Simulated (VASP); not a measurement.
# Ca2GePd3 (R-3m) in VASP: single point with r2SCAN

Aim: the single point of Ca2GePd3 with r2SCAN.

All numbers are computed with VASP 6.6.1; they aren't measurements. Logs are shortened: lines on timing, memory, paths and dates and some standing lists are left out, and cuts for length are marked.

### 1 The cell of the first run

The structure is trigonal, space group R-3m (No. 166). Conventional cell: a = 5.605 Å, b = 5.605 Å, c = 12.358 Å, α = 90.00°, β = 90.00°, γ = 120.00°. Ca (site symmetry 3m) has 9 Pd at 3.01 to 3.22 Å and 4 Ca at 3.17 to 3.37 Å and 3 Ge at 3.27 Å within 4.0 Å. Ge (site symmetry -3m) has 6 Pd at 2.62 Å and 6 Ca at 3.27 Å within 3.5 Å. Pd (site symmetry 2/m) has 2 Ge at 2.62 Å and 4 Pd at 2.80 Å and 6 Ca at 3.01 to 3.22 Å within 3.5 Å.

### 2 Single point, r2SCAN

POSCAR reads:

```
Ca2GePd3
1.0
    2.8026364632      1.6181029165      4.1193045372
   -2.8026364632      1.6181029165      4.1193045372
    0.0000000000     -3.2362058329      4.1193045372
Ca Ge Pd
2 1 3
Direct
    0.8717294137      0.8717294137      0.8717294137
    0.1282705863      0.1282705863      0.1282705863
    0.5000000000      0.5000000000      0.5000000000
    0.5000000000      0.5000000000      0.0000000000
    0.0000000000      0.5000000000      0.5000000000
    0.5000000000      0.0000000000      0.5000000000
```

INCAR.step1 reads:

```
PREC = Accurate ; ENCUT = 520
ISMEAR = -1 ; SIGMA = 0.05
LREAL = F ; LASPH = T
NELM = 100 ; NBANDS = 41
GGA = PE ; ALGO = Normal
EDIFF = 1E-4 ; LWAVE = T
LCHARG = F
```

INCAR.step2 reads:

```
PREC = Accurate ; ENCUT = 520
EDIFF = 1E-6 ; ISMEAR = -1
SIGMA = 0.05 ; LREAL = F
LASPH = T ; NELM = 100
ALGO = Normal ; ISIF = 2
LWAVE = F ; LCHARG = F
METAGGA = R2SCAN ; LMIXTAU = T
NBANDS = 41 ; ISTART = 1
```

KPOINTS reads:

```
Automatic mesh
0
Gamma
  7 7 7
```

Potentials or basis: VASP PAW PBE potentials, release 64 (Ca_sv, Ge_d, Pd).

The run is started by

```
$ cat potpaw_PBE.64/Ca_sv/POTCAR potpaw_PBE.64/Ge_d/POTCAR potpaw_PBE.64/Pd/POTCAR > POTCAR
$ cp INCAR.step1 INCAR
$ mpirun -np 1 vasp_std > vasp.out
$ cp INCAR.step2 INCAR
$ mpirun -np 1 vasp_std > vasp.out
```

OUTCAR:

```text
PREC = Accurate
   ENCUT = 520
   EDIFF = 1E-6
   ISMEAR = -1
   LREAL = F
   LASPH = T
   NELM = 100
   ISIF = 2
   METAGGA = R2SCAN
   ISTART = 1

 ion  position               nearest neighbor table
   1  0.872  0.872  0.872-   5 3.01   6 3.01   4 3.01   2 3.17   5 3.22   6 3.22   4 3.22   4 3.22
                             6 3.22   5 3.22
   2  0.128  0.128  0.128-   5 3.01   6 3.01   4 3.01   1 3.17   5 3.22   6 3.22   4 3.22   4 3.22
                             5 3.22   6 3.22
   3  0.500  0.500  0.500-   4 2.62   4 2.62   6 2.62   5 2.62   6 2.62   5 2.62
   4  0.500  0.500  0.000-   3 2.62   3 2.62   5 2.80   6 2.80   6 2.80   5 2.80   1 3.01   2 3.01
                             1 3.22   2 3.22   1 3.22   2 3.22
   5  0.000  0.500  0.500-   3 2.62   3 2.62   4 2.80   4 2.80   6 2.80   6 2.80   1 3.01   2 3.01
                             1 3.22   2 3.22   2 3.22   1 3.22
   6  0.500  0.000  0.500-   3 2.62   3 2.62   4 2.80   4 2.80   5 2.80   5 2.80   1 3.01   2 3.01
                             1 3.22   2 3.22   1 3.22   2 3.22

  LATTYP: Found a trigonal (rhomboedric) cell.
 ALAT       =     5.2384824199
 COS(alpha) =     0.4275302405

  Lattice vectors:

 A1 = (   2.8026364632,   1.6181029165,   4.1193045372)
 A2 = (  -2.8026364632,   1.6181029165,   4.1193045372)
 A3 = (   0.0000000000,  -3.2362058329,   4.1193045372)

Analysis of symmetry for initial positions (statically):
=====================================================================
 Subroutine PRICEL returns:
 Original cell was already a primitive cell.

 Routine SETGRP: Setting up the symmetry group for a
 trigonal (rhombohedral) supercell.

 Subroutine GETGRP returns: Found 12 space group operations
 (whereof 12 operations were pure point group operations)
 out of a pool of 12 trial point group operations.

The static configuration has the point symmetry D_3d.

Analysis of symmetry for dynamics (positions and initial velocities):
=====================================================================
 Subroutine PRICEL returns:
 Original cell was already a primitive cell.

 Routine SETGRP: Setting up the symmetry group for a
 trigonal (rhombohedral) supercell.

 Subroutine GETGRP returns: Found 12 space group operations
 (whereof 12 operations were pure point group operations)
 out of a pool of 12 trial point group operations.

The dynamic configuration has the point symmetry D_3d.

 Subroutine INISYM returns: Found 12 space group operations
 (whereof 12 operations are pure point group operations),
 and found     1 'primitive' translations

----------------------------------------------------------------------------------------

                                     Primitive cell

  volume of cell :     112.0851

  direct lattice vectors                    reciprocal lattice vectors
     2.802636463  1.618102917  4.119304537     0.178403445  0.103001277  0.080919808
    -2.802636463  1.618102917  4.119304537    -0.178403445  0.103001277  0.080919808
     0.000000000 -3.236205833  4.119304537     0.000000000 -0.206002554  0.080919808

  length of vectors
     5.238482420  5.238482420  5.238482420     0.221325705  0.221325705  0.221325705

  position of ions in fractional coordinates (direct lattice)
     0.871729414  0.871729414  0.871729414
     0.128270586  0.128270586  0.128270586
     0.500000000  0.500000000  0.500000000
     0.500000000  0.500000000  1.000000000
     1.000000000  0.500000000  0.500000000
     0.500000000  1.000000000  0.500000000

  ion indices of the primitive-cell ions
   primitive index   ion index
                 1           1
                 2           2
                 3           3
                 4           4
                 5           5
                 6           6

----------------------------------------------------------------------------------------

 KPOINTS: Automatic mesh

Automatic generation of k-mesh.
 Grid dimensions read from file:
 generate k-points for:    7    7    7

 Generating k-lattice:

  Cartesian coordinates                     Fractional coordinates (reciprocal lattice)
     0.025486206  0.014714468  0.011559973     0.142857143  0.000000000  0.000000000
    -0.025486206  0.014714468  0.011559973     0.000000000  0.142857143  0.000000000
     0.000000000 -0.029428936  0.011559973    -0.000000000 -0.000000000  0.142857143

  Length of vectors
     0.031617958  0.031617958  0.031617958

  Shift w.r.t. Gamma in fractional coordinates (k-lattice)
     0.000000000  0.000000000  0.000000000

 Subroutine IBZKPT returns following result:
 ===========================================

 Found     44 irreducible k-points:

 Following reciprocal coordinates:
            Coordinates               Weight
  0.000000  0.000000  0.000000      1.000000
  0.142857  0.000000 -0.000000      6.000000
  0.285714  0.000000 -0.000000      6.000000
  0.428571  0.000000  0.000000      6.000000
  0.142857  0.142857 -0.000000      6.000000
  0.285714  0.142857  0.000000     12.000000
[... 16 lines left out ...]
  0.285714  0.285714  0.142857      6.000000
  0.428571  0.285714  0.142857     12.000000
 [... further k-points ...]
   k-points           NKPTS =     44   k-points in BZ     NKDIM =     44   number of bands    NBANDS=     41
   number of dos      NEDOS =    301   number of ions     NIONS =      6
   total plane-waves  NPLWV =  64000
   dimension x,y,z NGX =    40 NGY =   40 NGZ =   40
   dimension x,y,z NGXF=    80 NGYF=   80 NGZF=   80
   ions per type =               2   1   3
   NGX,Y,Z   is equivalent  to a cutoff of  12.69, 12.69, 12.69 a.u.
   NGXF,Y,Z  is equivalent  to a cutoff of  25.39, 25.39, 25.39 a.u.
 SYSTEM =  unknown system
   PREC   = accura    normal or accurate (medium, high low for compatibility)
   ISTART =      1    job   : 0-new  1-cont  2-samecut
   ICHARG =      0    charge: 1-file 2-atom 10-const
   ISPIN  =      1    spin polarized calculation?
   LNONCOLLINEAR =      F non collinear calculations
   LSORBIT =      F    spin-orbit coupling
   LASPH  =      T    aspherical Exc in radial PAW
   ENCUT  =  520.0 eV  38.22 Ry    6.18 a.u.   9.74  9.74  9.74*2*pi/ulx,y,z
   NELM   =    100;   NELMIN=  2; NELMDL=  0     # of ELM steps
   EDIFF  = 0.1E-05   stopping-criterion for ELM
   LREAL  =      F    real-space projection
   EDIFFG = 0.1E-04   stopping-criterion for IOM
   NSW    =      0    number of steps for IOM
   IBRION =     -1    ionic relax: 0-MD 1-quasi-New 2-CG
   NFREE  =      0    steps in history (QN), initial steepest desc. (CG)
   ISIF   =      2    stress and relaxation
   ISYM   =      2    0-nonsym 1-usesym 2-fastsym
   POTIM  = 0.5000    time-step for ionic-motion
   TEBEG  =    0.0;   TEEND  =   0.0 temperature during run
   PSTRESS=    0.0 pullay stress
   NELECT =      64.0000    total number of electrons
   NUPDOWN=      -1.0000    fix difference up-down
   EMIN   =  10.00;   EMAX   =-10.00  energy-range for DOS
   EFERMI =   0.00;   METHOD = LEGACY
   ISMEAR =    -1;   SIGMA  =   0.05  broadening in eV -4-tet -1-fermi 0-gaus
   EFERMI_NEDOS =   21; number of points for ismear=-14 and -15
   IALGO  =     38    algorithm
   IMIX   =      4    mixing-type and parameters
     AMIX     =   0.40;   BMIX     =  1.00
     AMIX_MAG =   1.60;   BMIX_MAG =  1.00
  volume/ion in A,a.u.               =      18.68       126.06
  Fermi-wavevector in a.u.,A,eV,Ry     =   1.358164  2.566557 25.097426  1.844609
  Thomas-Fermi vector in A             =   2.485020
   LORBIT       =      0    0 simple, 1 ext, 2 COOP (PROOUT), +10 PAW based schemes
   METAGGA = R2SCAN    functional components
   LHFCALC =     F    Hartree Fock is set to
   AEXX    =    0.0000 exact exchange contribution
   IVDW    =     0    specifies the selected vdW correction
   LEPSILON=     F    determine dielectric tensor
   LRPA    =     F    only Hartree local field effects (RPA)
 non-spin polarized calculation
  energy-cutoff  :      520.00
  volume of cell :      112.09
 maximum number of plane-waves:      3045
   NGX = 19   NGY = 19   NGZ = 19

 number of electron      63.9999985 magnetization

 Free energy of the ion-electron system (eV)
  ---------------------------------------------------
  ext. energy  EPLUGINS =         0.00000000
  ---------------------------------------------------
  free energy    TOTEN  =      -101.65117762 eV

  energy without entropy =     -101.63991650  energy(sigma->0) =     -101.64554706

 E-fermi :   7.2151     XC(G=0): -12.0994

 val. band max:        7.2141765274   @ k =   0.2857   0.2857  -0.0000
 cond. band min:       7.2176368492   @ k =   0.2857   0.2857  -0.0000
 fundamental gap:      0.0034603218
 Fermi energy:         7.2150672931

 k-point     1 :       0.0000    0.0000    0.0000
  band No.  band energies     occupation
      1     -35.7672      2.00000
      2     -35.6918      2.00000
      3     -17.9282      2.00000
      4     -17.9282      2.00000
      5     -17.9150      2.00000
      6     -17.9132      2.00000
[... 33 lines left out ...]
     40      12.4255      0.00000
     41      12.4255      0.00000

 k-point     2 :       0.1429    0.0000   -0.0000
  band No.  band energies     occupation
      1     -35.7648      2.00000
      2     -35.6942      2.00000
      3     -17.9281      2.00000
      4     -17.9272      2.00000
      5     -17.9149      2.00000
      6     -17.9129      2.00000
[... 33 lines left out ...]
     40      12.2914      0.00000
     41      12.4032      0.00000

 k-point     3 :       0.2857    0.0000   -0.0000
  band No.  band energies     occupation
      1     -35.7587      2.00000
      2     -35.7001      2.00000
      3     -17.9280      2.00000
      4     -17.9253      2.00000
      5     -17.9144      2.00000
      6     -17.9123      2.00000
[... 33 lines left out ...]
     40      11.9477      0.00000
     41      12.2333      0.00000

 k-point     4 :       0.4286    0.0000    0.0000
  band No.  band energies     occupation
      1     -35.7528      2.00000
      2     -35.7060      2.00000
      3     -17.9279      2.00000
      4     -17.9238      2.00000
      5     -17.9138      2.00000
      6     -17.9118      2.00000
[... 825 lines left out ...]
     40      11.8702      0.00000
     41      12.1600      0.00000

 k-point    23 :       0.2857    0.2857    0.1429
  band No.  band energies     occupation
      1     -35.7555      2.00000
      2     -35.7033      2.00000
      3     -17.9258      2.00000
      4     -17.9237      2.00000
      5     -17.9130      2.00000
      6     -17.9125      2.00000
[... 33 lines left out ...]
     40      11.8892      0.00000
     41      12.2372      0.00000

 k-point    24 :       0.4286    0.2857    0.1429
  band No.  band energies     occupation
      1     -35.7491      2.00000
      2     -35.7096      2.00000
      3     -17.9255      2.00000
      4     -17.9223      2.00000
      5     -17.9126      2.00000
      6     -17.9120      2.00000
[... 33 lines left out ...]
     40      11.5646      0.00000
     41      12.0093      0.00000

 [... further k-points ...]
[... 5 lines left out ...]
  --------------------------------------------------------------------------------------
  -------------------------------------------------------------------------------------
  Total        0.2606651      0.2606651      0.2370128      0.0000000      0.0000000      0.0000000
  in kB        3.7260213      3.7260213      3.3879295      0.0000000      0.0000000      0.0000000
  external PRESSURE =       3.6133241 kB  Pullay stress =       0.0000000 kB

 VOLUME and BASIS-vectors are now :
 -----------------------------------------------------------------------------
  energy-cutoff  :      520.00
  volume of cell :      112.09
      direct lattice vectors                 reciprocal lattice vectors
     2.802636463  1.618102917  4.119304537     0.178403445  0.103001277  0.080919808
    -2.802636463  1.618102917  4.119304537    -0.178403445  0.103001277  0.080919808
     0.000000000 -3.236205833  4.119304537     0.000000000 -0.206002554  0.080919808

 POSITION                                       TOTAL-FORCE (eV/Angst)
 -----------------------------------------------------------------------------------
      0.00000      0.00000     10.77276         0.000000      0.000000      0.016844
      0.00000      0.00000      1.58516         0.000000     -0.000000     -0.016844
      0.00000      0.00000      6.17896         0.000000      0.000000     -0.000000
      0.00000      1.61810      4.11930         0.000000      0.000000     -0.000000
     -1.40132     -0.80905      4.11930        -0.000000      0.000000     -0.000000
      1.40132     -0.80905      4.11930        -0.000000      0.000000     -0.000000
 -----------------------------------------------------------------------------------
    total drift:                               -0.000000      0.000000     -0.000000

  FREE ENERGIE OF THE ION-ELECTRON SYSTEM (eV)
  ---------------------------------------------------
  free  energy   TOTEN  =      -101.6511776233 eV

  energy  without entropy=     -101.6399165003  energy(sigma->0) =     -101.64554706
```

Wall time 11 min (1 thread of Intel Xeon Platinum 8259CL at 2.50GHz (Skylake/Cascade Lake), shared host); peak memory 0.39 GiB.

What came out:

| Property | Result |
| --- | --- |
| Free energy | -101.6512 eV |
| Pressure | 0.4 GPa |
| Largest force | 0.017 eV/Å |
| Band gap on the k mesh | zero (bands 32 and 33 overlap by 1.31 eV) |

Forces in eV/Å, atoms in the order of the input:
```
Ca   0.000  0.000  0.017
Ca   0.000  0.000 -0.017
Ge   0.000  0.000  0.000
Pd   0.000  0.000  0.000
Pd   0.000  0.000  0.000
Pd   0.000  0.000  0.000
```

Levels at points of the mesh, in eV from the Fermi level:
| k point | band 29 | band 30 | band 31 | band 32 | band 33 | band 34 | band 35 | band 36 |
| --- | --- | --- | --- | --- | --- | --- | --- | --- |
| (0.00, 0.00, 0.00) | -2.15 | -2.15 | -1.80 | -0.71 | 0.39 | 0.39 | 1.04 | 1.13 |

Caveat: the PAW data sets were made with another functional, which shifts forces and pressure a little.
